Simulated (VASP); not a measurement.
Consider the following.

```
Al3V
1.0
   -1.86794     1.86794     4.12077
    1.86794    -1.86794     4.12077
    1.86794     1.86794    -4.12077
Al V
3 1
Direct
  0.50000   0.50000   0.00000
  0.75000   0.25000   0.50000
  0.27008   0.75000   0.52008
  0.00000   0.00000   0.00000
```

The numbers are results of PBEsol GGA, VASP's PBE PAW potentials (set 64) (plane waves; VASP), not measurements. Numerical set-up: 480 eV cut-off, 10×10×10 Γ-centred mesh, first-order Methfessel-Paxton smearing of 0.10 eV, potentials Al V_sv.

Task: Which forces act on the atoms, in eV/Å?

Result: 
```tsv
atom	Fx	Fy	Fz
Al1	0.000	0.112	-0.018
Al2	0.000	0.442	0.001
Al3	0.000	-0.711	0.003
V4	0.000	0.157	0.015
```

Task: Give the stress tensor in GPa (positive for a compressed cell).

Result: 
```
 0.56   0.00   0.00
 0.00   0.47  -0.83
 0.00  -0.83   0.42
```
The pressure is its mean diagonal, 0.48 GPa.

The structure comes from a computed database's Al3V entry (I4/mmm); how it stands against other phases isn't given here. This cell was strained or had an atom moved on purpose. The run is not spin-polarised, so no magnetic state was tried.
